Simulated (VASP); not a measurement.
All values below come from SCAN meta-GGA, VASP's PBE PAW potentials (set 64) (plane waves; VASP 6.6.1).

A VASP calculation is set up with these files.

**INCAR**
```
! general
SYSTEM  = TlCl
PREC    = Accurate
ENCUT   = 520   ! plane-wave cut-off (eV)
LREAL   = F   ! projection in real space or not
LASPH   = T

! electronic loop
EDIFF   = 1E-6   ! SCF stop (eV)
NELM    = 100
ALGO    = Normal
LMAXMIX = 4
LMIXTAU = T

! smearing
ISMEAR  = 0   ! Gaussian
SIGMA   = 0.05   ! width (eV)

! functional
METAGGA = SCAN

! ions
IBRION  = 2
NSW     = 60
ISIF    = 3
EDIFFG  = -0.01   ! ionic stop

! output
LWAVE   = F
LCHARG  = F
```

File KPOINTS:
```
Automatic mesh
0
Gamma
6 6 6
0 0 0
```

### POSCAR
```
TlCl
1
    3.8400000000     0.0000000000     0.0000000000
    0.0000000000     3.8400000000     0.0000000000
    0.0000000000     0.0000000000     3.8400000000
Tl Cl
1 1
Direct
  0.0000000000   0.0000000000   0.0000000000
  0.5000000000   0.5000000000   0.5000000000
```

POTCAR, in this order: Tl_d Cl (PBE.64 set). Program: vasp_std.

What VASP printed:

File OSZICAR:
```
       N       E                     dE             d eps       ncg     rms          rms(c)
DAV:   1     0.190516210268E+02    0.19052E+02   -0.10227E+04   584   0.128E+03
DAV:   2    -0.840396572050E+02   -0.10309E+03   -0.99543E+02   704   0.259E+02
DAV:   3    -0.882226834152E+02   -0.41830E+01   -0.41741E+01   626   0.477E+01
DAV:   4    -0.882499676492E+02   -0.27284E-01   -0.27283E-01   662   0.460E+00
DAV:   5    -0.882503283631E+02   -0.36071E-03   -0.36071E-03   674   0.510E-01    0.336E+00
DAV:   6    -0.819126319088E+02    0.63377E+01   -0.34981E+00   566   0.180E+01    0.356E+00
DAV:   7    -0.823219743448E+02   -0.40934E+00   -0.38443E-01   560   0.591E+00    0.167E+00
DAV:   8    -0.826608718011E+02   -0.33890E+00   -0.43054E-01   560   0.582E+00    0.856E-01
DAV:   9    -0.824107255796E+02    0.25015E+00   -0.23602E-01   560   0.550E+00    0.532E-01
DAV:  10    -0.824225784971E+02   -0.11853E-01   -0.54973E-02   596   0.259E+00    0.309E-01
DAV:  11    -0.824283660087E+02   -0.57875E-02   -0.15046E-02   560   0.158E+00    0.153E-01
DAV:  12    -0.824288615424E+02   -0.49553E-03   -0.22612E-03   560   0.672E-01    0.486E-02
DAV:  13    -0.824293770315E+02   -0.51549E-03   -0.18810E-03   560   0.641E-01    0.454E-02
DAV:  14    -0.824293202745E+02    0.56757E-04   -0.35131E-04   596   0.278E-01    0.307E-02
DAV:  15    -0.824292832725E+02    0.37002E-04   -0.23183E-05   578   0.661E-02    0.265E-02
DAV:  16    -0.824292901862E+02   -0.69137E-05   -0.28258E-05   560   0.706E-02    0.319E-03
DAV:  17    -0.824292963510E+02   -0.61648E-05   -0.31570E-06   560   0.231E-02    0.161E-03
DAV:  18    -0.824292964296E+02   -0.78665E-07   -0.47272E-08   358   0.263E-03
   1 F= -.82429296E+02 E0= -.82429296E+02  d E =-.824293E+02
       N       E                     dE             d eps       ncg     rms          rms(c)
DAV:   1    -0.824522533826E+02   -0.22957E-01   -0.42128E-01   560   0.577E+00    0.860E-01
DAV:   2    -0.824326957178E+02    0.19558E-01   -0.38193E-02   560   0.171E+00    0.281E-01
DAV:   3    -0.824304186239E+02    0.22771E-02   -0.13211E-02   560   0.117E+00    0.209E-01
DAV:   4    -0.824303017648E+02    0.11686E-03   -0.11781E-03   560   0.472E-01    0.828E-02
DAV:   5    -0.824304491393E+02   -0.14737E-03   -0.14512E-03   560   0.426E-01    0.341E-02
DAV:   6    -0.824303332318E+02    0.11591E-03   -0.16202E-04   560   0.127E-01    0.206E-02
DAV:   7    -0.824303220748E+02    0.11157E-04   -0.78082E-05   560   0.118E-01    0.271E-03
DAV:   8    -0.824303250429E+02   -0.29681E-05   -0.71269E-06   560   0.283E-02    0.257E-03
DAV:   9    -0.824303246206E+02    0.42230E-06   -0.35940E-06   560   0.169E-02
   2 F= -.82430325E+02 E0= -.82430325E+02  d E =-.102819E-02
       N       E                     dE             d eps       ncg     rms          rms(c)
DAV:   1    -0.824340846062E+02   -0.37596E-02   -0.71757E-02   560   0.238E+00    0.355E-01
DAV:   2    -0.824308297436E+02    0.32549E-02   -0.64319E-03   560   0.700E-01    0.116E-01
DAV:   3    -0.824304212352E+02    0.40851E-03   -0.22548E-03   560   0.483E-01    0.877E-02
DAV:   4    -0.824304165873E+02    0.46480E-05   -0.20514E-04   560   0.201E-01    0.325E-02
DAV:   5    -0.824304315991E+02   -0.15012E-04   -0.25072E-04   560   0.183E-01    0.141E-02
DAV:   6    -0.824304146803E+02    0.16919E-04   -0.23176E-05   560   0.478E-02    0.887E-03
DAV:   7    -0.824304118000E+02    0.28803E-05   -0.12648E-05   560   0.477E-02    0.105E-03
DAV:   8    -0.824304118956E+02   -0.95574E-07   -0.11752E-06   424   0.114E-02
   3 F= -.82430412E+02 E0= -.82430412E+02  d E =-.111547E-02
```

File OUTCAR:
```
------------------------ aborting loop because EDIFF is reached ----------------------------------------
  FORCE on cell =-STRESS in cart. coord.  units (eV):
  Direction    XX          YY          ZZ          XY          YZ          ZX
  --------------------------------------------------------------------------------------
  Total        0.0013796      0.0013796      0.0013796      0.0000000      0.0000000     -0.0000000
  in kB        0.0396323      0.0396323      0.0396323      0.0000000      0.0000000     -0.0000000
  external PRESSURE =       0.0396323 kB  Pullay stress =       0.0000000 kB
  volume of cell :       55.77
      direct lattice vectors                 reciprocal lattice vectors
     3.820640998 -0.000000000  0.000000000     0.261736185 -0.000000000 -0.000000000
     0.000000000  3.820640998 -0.000000000     0.000000000  0.261736185 -0.000000000
     0.000000000  0.000000000  3.820640998    -0.000000000  0.000000000  0.261736185
 POSITION                                       TOTAL-FORCE (eV/Angst)
 -----------------------------------------------------------------------------------
      0.00000      0.00000      0.00000         0.000000      0.000000      0.000000
      1.91032      1.91032      1.91032        -0.000000     -0.000000      0.000000
 -----------------------------------------------------------------------------------
    total drift:                                0.000000     -0.000000     -0.000000
  FREE ENERGIE OF THE ION-ELECTRON SYSTEM (eV)
  ---------------------------------------------------
  free  energy   TOTEN  =       -82.4304118956 eV

  energy  without entropy=      -82.4304118956  energy(sigma->0) =      -82.43041190

 reached required accuracy - stopping structural energy minimisation
```
(Selected blocks of OUTCAR.)

File CONTCAR:
```
TlCl
   1.00000000000000
     3.8206409977433347   -0.0000000000000000    0.0000000000000000
     0.0000000000000000    3.8206409977433347   -0.0000000000000000
     0.0000000000000000    0.0000000000000000    3.8206409977433347
  Tl              Cl
     1     1
Direct
     0.0000000000000000    0.0000000000000000    0.0000000000000000
     0.5000000000000000    0.5000000000000000    0.5000000000000000
```

The compound is TlCl in the CsCl type structure. This run relaxes it. Symmetry was kept, so distortions that lower it aren't found.
